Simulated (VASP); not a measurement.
# LaSi2Ru2 (I4/mmm) in VASP: single point with r2SCAN

Aim: the single point of LaSi2Ru2 with r2SCAN.

All numbers are computed with VASP 6.6.1; they aren't measurements. Logs are shortened: lines on timing, memory, paths and dates and some standing lists are left out, and cuts for length are marked.

### 1 The cell of the first run

The structure is tetragonal, space group I4/mmm (No. 139). Conventional cell: a = 4.231 Å, b = 4.231 Å, c = 9.851 Å, α = 90.00°, β = 90.00°, γ = 90.00°. La (site symmetry 4/mmm) has 8 Ru at 3.25 Å and 10 Si at 3.25 to 3.65 Å and 4 La at 4.23 Å within 4.3 Å. Ru (site symmetry -4m2) has 4 Si at 2.43 Å and 4 Ru at 2.99 Å and 4 La at 3.25 Å within 3.3 Å. Si (site symmetry 4mm) has 4 Ru at 2.43 Å and 1 Si at 2.54 Å and 4 La at 3.25 Å within 3.3 Å.

### 2 Single point, r2SCAN

POSCAR reads:

```
LaSi2Ru2
1.0
    0.0000000000      4.2311260000      0.0000000000
    4.2311260000      0.0000000000      0.0000000000
    2.1155630000      2.1155630000     -4.9256310000
La Ru Si
1 2 2
Direct
    0.0000000000      0.0000000000      0.0000000000
    0.7500000000      0.2500000000      0.5000000000
    0.2500000000      0.7500000000      0.5000000000
    0.3710000000      0.3710000000      0.2580000000
    0.6290000000      0.6290000000      0.7420000000
```

INCAR.step1 reads:

```
SYSTEM = LaSi2Ru2
PREC     = Accurate       ! precision mode
ENCUT    = 520            ! plane-wave cutoff, eV
ISMEAR   = 0              ! smearing method
SIGMA    = 0.015          ! smearing width, eV
LREAL    = .FALSE.        ! projectors in reciprocal space
LASPH    = .TRUE.         ! aspherical terms in the spheres
NELM     = 60             ! most SCF steps
NBANDS   = 32             ! bands
GGA      = PE             ! functional
ALGO     = Normal         ! electronic algorithm
EDIFF    = 1E-4           ! SCF threshold, eV
LWAVE    = .TRUE.         ! write WAVECAR
LCHARG   = .FALSE.        ! write CHGCAR
```

INCAR.step2 reads:

```
SYSTEM = LaSi2Ru2
PREC     = Accurate       ! precision mode
ENCUT    = 520            ! plane-wave cutoff, eV
EDIFF    = 1E-7           ! SCF threshold, eV
ISMEAR   = 0              ! smearing method
SIGMA    = 0.015          ! smearing width, eV
LREAL    = .FALSE.        ! projectors in reciprocal space
LASPH    = .TRUE.         ! aspherical terms in the spheres
NELM     = 60             ! most SCF steps
ALGO     = Normal         ! electronic algorithm
ISIF     = 2              ! what is computed and relaxed
LWAVE    = .FALSE.        ! write WAVECAR
LCHARG   = .FALSE.        ! write CHGCAR
METAGGA  = R2SCAN         ! meta-GGA
LMIXTAU  = .TRUE.       
NBANDS   = 32             ! bands
ISTART   = 1
```

KPOINTS reads:

```
Automatic mesh
0
G
  7 7 7
  0 0 0
```

Potentials or basis: VASP PAW PBE potentials, release 64 (La, Ru_pv, Si).

The run is started by

```
> cat potpaw_PBE.64/La/POTCAR potpaw_PBE.64/Ru_pv/POTCAR potpaw_PBE.64/Si/POTCAR > POTCAR
> cp INCAR.step1 INCAR
> mpirun -np 1 vasp_std > vasp.out
> cp INCAR.step2 INCAR
> mpirun -np 1 vasp_std > vasp.out
```

OUTCAR:

```text
SYSTEM = LaSi2Ru2
   PREC = Accurate
   ENCUT = 520
   EDIFF = 1E-7
   ISMEAR = 0
   LREAL = .FALSE.
   LASPH = .TRUE.
   NELM = 60
   ISIF = 2
   METAGGA = R2SCAN
   ISTART = 1

 ion  position               nearest neighbor table
   1  0.000  0.000  0.000-   2 3.25   3 3.25   2 3.25   3 3.25   2 3.25   3 3.25   2 3.25   3 3.25
                             5 3.25   4 3.25   4 3.25   5 3.25   4 3.25   5 3.25   5 3.25   4 3.25
   2  0.750  0.250  0.500-   4 2.43   5 2.43   4 2.43   5 2.43   3 2.99   3 2.99   3 2.99   3 2.99
                             1 3.25   1 3.25   1 3.25   1 3.25
   3  0.250  0.750  0.500-   4 2.43   5 2.43   4 2.43   5 2.43   2 2.99   2 2.99   2 2.99   2 2.99
                             1 3.25   1 3.25   1 3.25   1 3.25
   4  0.371  0.371  0.258-   2 2.43   3 2.43   3 2.43   2 2.43   5 2.54   1 3.25   1 3.25   1 3.25
                             1 3.25
   5  0.629  0.629  0.742-   2 2.43   3 2.43   3 2.43   2 2.43   4 2.54   1 3.25   1 3.25   1 3.25
                             1 3.25

  LATTYP: Found a body centered tetragonal cell.
 ALAT       =     4.2311260000
 C/A-ratio  =     2.3282837713

  Lattice vectors:

 A1 = (  -2.1155630000,   2.1155630000,   4.9256310000)
 A2 = (   2.1155630000,  -2.1155630000,   4.9256310000)
 A3 = (   2.1155630000,   2.1155630000,  -4.9256310000)

Analysis of symmetry for initial positions (statically):
=====================================================================
 Subroutine PRICEL returns:
 Original cell was already a primitive cell.

 Routine SETGRP: Setting up the symmetry group for a
 body centered tetragonal supercell.

 Subroutine GETGRP returns: Found 16 space group operations
 (whereof 16 operations were pure point group operations)
 out of a pool of 16 trial point group operations.

The static configuration has the point symmetry D_4h.

Analysis of symmetry for dynamics (positions and initial velocities):
=====================================================================
 Subroutine PRICEL returns:
 Original cell was already a primitive cell.

 Routine SETGRP: Setting up the symmetry group for a
 body centered tetragonal supercell.

 Subroutine GETGRP returns: Found 16 space group operations
 (whereof 16 operations were pure point group operations)
 out of a pool of 16 trial point group operations.

The dynamic configuration has the point symmetry D_4h.

 Subroutine INISYM returns: Found 16 space group operations
 (whereof 16 operations are pure point group operations),
 and found     1 'primitive' translations

----------------------------------------------------------------------------------------

                                     Primitive cell

  volume of cell :      88.1808

  direct lattice vectors                    reciprocal lattice vectors
     0.000000000  4.231126000  0.000000000     0.000000000  0.236343706  0.101509837
     4.231126000  0.000000000  0.000000000     0.236343706  0.000000000  0.101509837
     2.115563000  2.115563000 -4.925631000     0.000000000  0.000000000 -0.203019674

  length of vectors
     4.231126000  4.231126000  5.763076814     0.257220906  0.257220906  0.203019674

  position of ions in fractional coordinates (direct lattice)
     0.000000000  0.000000000  0.000000000
     0.750000000  0.250000000  0.500000000
     0.250000000  0.750000000  0.500000000
     0.371000000  0.371000000  0.258000000
     0.629000000  0.629000000  0.742000000

  ion indices of the primitive-cell ions
   primitive index   ion index
                 1           1
                 2           2
                 3           3
                 4           4
                 5           5

----------------------------------------------------------------------------------------

 KPOINTS: Automatic mesh

Automatic generation of k-mesh.
 Grid dimensions read from file:
 generate k-points for:    7    7    7

 Generating k-lattice:

  Cartesian coordinates                     Fractional coordinates (reciprocal lattice)
     0.000000000  0.033763387  0.014501405     0.142857143  0.000000000  0.000000000
     0.033763387  0.000000000  0.014501405     0.000000000  0.142857143  0.000000000
     0.000000000  0.000000000 -0.029002811     0.000000000  0.000000000  0.142857143

  Length of vectors
     0.036745844  0.036745844  0.029002811

  Shift w.r.t. Gamma in fractional coordinates (k-lattice)
     0.000000000  0.000000000  0.000000000

 Subroutine IBZKPT returns following result:
 ===========================================

 Found     40 irreducible k-points:

 Following reciprocal coordinates:
            Coordinates               Weight
  0.000000  0.000000  0.000000      1.000000
  0.142857  0.000000  0.000000      8.000000
  0.285714  0.000000  0.000000      8.000000
  0.428571  0.000000  0.000000      8.000000
  0.142857  0.142857  0.000000      8.000000
  0.285714  0.142857  0.000000     16.000000
[... 16 lines left out ...]
  0.285714  0.285714  0.142857      8.000000
  0.428571  0.285714  0.142857     16.000000
 [... further k-points ...]
   k-points           NKPTS =     40   k-points in BZ     NKDIM =     40   number of bands    NBANDS=     32
   number of dos      NEDOS =    301   number of ions     NIONS =      5
   total plane-waves  NPLWV =  49152
   dimension x,y,z NGX =    32 NGY =   32 NGZ =   48
   dimension x,y,z NGXF=    64 NGYF=   64 NGZF=   96
   ions per type =               1   2   2
   NGX,Y,Z   is equivalent  to a cutoff of  12.57, 12.57, 13.85 a.u.
   NGXF,Y,Z  is equivalent  to a cutoff of  25.15, 25.15, 27.69 a.u.
 SYSTEM =  LaSi2Ru2
   PREC   = accura    normal or accurate (medium, high low for compatibility)
   ISTART =      1    job   : 0-new  1-cont  2-samecut
   ICHARG =      0    charge: 1-file 2-atom 10-const
   ISPIN  =      1    spin polarized calculation?
   LNONCOLLINEAR =      F non collinear calculations
   LSORBIT =      F    spin-orbit coupling
   LASPH  =      T    aspherical Exc in radial PAW
   ENCUT  =  520.0 eV  38.22 Ry    6.18 a.u.   7.87  7.87 10.72*2*pi/ulx,y,z
   NELM   =     60;   NELMIN=  2; NELMDL=  0     # of ELM steps
   EDIFF  = 0.1E-06   stopping-criterion for ELM
   LREAL  =      F    real-space projection
   EDIFFG = 0.1E-05   stopping-criterion for IOM
   NSW    =      0    number of steps for IOM
   IBRION =     -1    ionic relax: 0-MD 1-quasi-New 2-CG
   NFREE  =      0    steps in history (QN), initial steepest desc. (CG)
   ISIF   =      2    stress and relaxation
   ISYM   =      2    0-nonsym 1-usesym 2-fastsym
   POTIM  = 0.5000    time-step for ionic-motion
   TEBEG  =    0.0;   TEEND  =   0.0 temperature during run
   PSTRESS=    0.0 pullay stress
   NELECT =      47.0000    total number of electrons
   NUPDOWN=      -1.0000    fix difference up-down
   EMIN   =  10.00;   EMAX   =-10.00  energy-range for DOS
   EFERMI =   0.00;   METHOD = LEGACY
   ISMEAR =     0;   SIGMA  =   0.01  broadening in eV -4-tet -1-fermi 0-gaus
   EFERMI_NEDOS =   21; number of points for ismear=-14 and -15
   IALGO  =     38    algorithm
   IMIX   =      4    mixing-type and parameters
     AMIX     =   0.40;   BMIX     =  1.00
     AMIX_MAG =   1.60;   BMIX_MAG =  1.00
  volume/ion in A,a.u.               =      17.64       119.01
  Fermi-wavevector in a.u.,A,eV,Ry     =   1.327342  2.508313 23.971247  1.761837
  Thomas-Fermi vector in A             =   2.456662
   LORBIT       =      0    0 simple, 1 ext, 2 COOP (PROOUT), +10 PAW based schemes
   METAGGA = R2SCAN    functional components
   LHFCALC =     F    Hartree Fock is set to
   AEXX    =    0.0000 exact exchange contribution
   IVDW    =     0    specifies the selected vdW correction
   LEPSILON=     F    determine dielectric tensor
   LRPA    =     F    only Hartree local field effects (RPA)
 non-spin polarized calculation
 Gauss-broadening in eV      SIGMA  =   0.01
  energy-cutoff  :      520.00
  volume of cell :       88.18
 maximum number of plane-waves:      2387
   NGX = 15   NGY = 15   NGZ = 21

 number of electron      47.0000006 magnetization

 Free energy of the ion-electron system (eV)
  ---------------------------------------------------
  ext. energy  EPLUGINS =         0.00000000
  ---------------------------------------------------
  free energy    TOTEN  =      -102.72934230 eV

  energy without entropy =     -102.72793365  energy(sigma->0) =     -102.72863798

 E-fermi :   9.9795     XC(G=0): -12.4720

 val. band max:        9.9775398132   @ k =  -0.1429   0.1429   0.0000
 cond. band min:       9.9802893073   @ k =   0.4286   0.4286   0.0000
 fundamental gap:      0.0027494941
 Fermi energy:         9.9795081066

 k-point     1 :       0.0000    0.0000    0.0000
  band No.  band energies     occupation
      1     -33.5792      2.00000
      2     -33.5792      2.00000
      3     -33.3822      2.00000
      4     -33.3820      2.00000
      5     -33.3820      2.00000
      6     -33.3336      2.00000
[... 24 lines left out ...]
     31      13.3177      0.00000
     32      13.3621      0.00000

 k-point     2 :       0.1429    0.0000    0.0000
  band No.  band energies     occupation
      1     -33.5705      2.00000
      2     -33.5695      2.00000
      3     -33.3929      2.00000
      4     -33.3919      2.00000
      5     -33.3797      2.00000
      6     -33.3359      2.00000
[... 24 lines left out ...]
     31      13.3230      0.00000
     32      13.3311      0.00000

 k-point     3 :       0.2857    0.0000    0.0000
  band No.  band energies     occupation
      1     -33.5455      2.00000
      2     -33.5424      2.00000
      3     -33.4227      2.00000
      4     -33.4195      2.00000
      5     -33.3728      2.00000
      6     -33.3425      2.00000
[... 24 lines left out ...]
     31      13.2502      0.00000
     32      13.3344      0.00000

 k-point     4 :       0.4286    0.0000    0.0000
  band No.  band energies     occupation
      1     -33.5079      2.00000
      2     -33.5030      2.00000
      3     -33.4641      2.00000
      4     -33.4592      2.00000
      5     -33.3629      2.00000
      6     -33.3521      2.00000
[... 24 lines left out ...]
     31      13.2650      0.00000
     32      13.3347      0.00000

 k-point     5 :       0.1429    0.1429    0.0000
  band No.  band energies     occupation
      1     -33.5847      2.00000
      2     -33.5387      2.00000
      3     -33.4253      2.00000
      4     -33.3782      2.00000
      5     -33.3776      2.00000
      6     -33.3379      2.00000
[... 584 lines left out ...]
     31      13.2359      0.00000
     32      13.3256      0.00000

 k-point    22 :      -0.1429    0.0000    0.1429
  band No.  band energies     occupation
      1     -33.5705      2.00000
      2     -33.5695      2.00000
      3     -33.3929      2.00000
      4     -33.3919      2.00000
      5     -33.3802      2.00000
      6     -33.3358      2.00000
[... 24 lines left out ...]
     31      13.2959      0.00000
     32      13.3199      0.00000

 k-point    23 :       0.2857    0.2857    0.1429
  band No.  band energies     occupation
      1     -33.5972      2.00000
      2     -33.5215      2.00000
      3     -33.4468      2.00000
      4     -33.3695      2.00000
      5     -33.3667      2.00000
      6     -33.3478      2.00000
[... 24 lines left out ...]
     31      13.2083      0.00000
     32      13.2320      0.00000

 k-point    24 :       0.4286    0.2857    0.1429
  band No.  band energies     occupation
      1     -33.5921      2.00000
      2     -33.5652      2.00000
      3     -33.4040      2.00000
      4     -33.3764      2.00000
      5     -33.3605      2.00000
      6     -33.3537      2.00000
[... 24 lines left out ...]
     31      13.1380      0.00000
     32      13.1723      0.00000

 [... further k-points ...]
[... 5 lines left out ...]
  --------------------------------------------------------------------------------------
  -------------------------------------------------------------------------------------
  Total       -1.1082313     -1.1082313     -0.6325977      0.0000000     -0.0000000      0.0000000
  in kB      -20.1357220    -20.1357220    -11.4938197      0.0000000     -0.0000000      0.0000000
  external PRESSURE =     -17.2550879 kB  Pullay stress =       0.0000000 kB

 VOLUME and BASIS-vectors are now :
 -----------------------------------------------------------------------------
  energy-cutoff  :      520.00
  volume of cell :       88.18
      direct lattice vectors                 reciprocal lattice vectors
     0.000000000  4.231126000  0.000000000     0.000000000  0.236343706  0.101509837
     4.231126000  0.000000000  0.000000000     0.236343706  0.000000000  0.101509837
     2.115563000  2.115563000 -4.925631000     0.000000000  0.000000000 -0.203019674

 POSITION                                       TOTAL-FORCE (eV/Angst)
 -----------------------------------------------------------------------------------
      0.00000      0.00000      0.00000        -0.000000     -0.000000      0.000000
      2.11556      4.23113     -2.46282         0.000000      0.000000     -0.000000
      4.23113      2.11556     -2.46282        -0.000000      0.000000      0.000000
      2.11556      2.11556     -1.27081        -0.000000     -0.000000     -1.339178
      4.23113      4.23113     -3.65482         0.000000      0.000000      1.339178
 -----------------------------------------------------------------------------------
    total drift:                                0.000000     -0.000000     -0.000000

  FREE ENERGIE OF THE ION-ELECTRON SYSTEM (eV)
  ---------------------------------------------------
  free  energy   TOTEN  =      -102.7293423001 eV

  energy  without entropy=     -102.7279336508  energy(sigma->0) =     -102.72863798
```

It took 8.2 min on 1 thread of Intel Xeon Platinum 8259CL at 2.50GHz (Skylake/Cascade Lake), shared host; peak memory 0.31 GiB.

Results:

```
Free energy            : -102.7293 eV
Pressure               : -1.7 GPa
Largest force          : 1.339 eV/Å
Band gap on the k mesh : zero (an odd number of electrons rules out a gap without spin polarisation)
```

Forces on the atoms (eV/Å):
```
La   0.000  0.000  0.000
Ru   0.000  0.000  0.000
Ru   0.000  0.000  0.000
Si   0.000  0.000 -1.339
Si   0.000  0.000  1.339
```

Caveat: the PAW data sets were made with another functional, which shifts forces and pressure a little; spin-orbit coupling is left out, which moves the levels of the heavy elements.
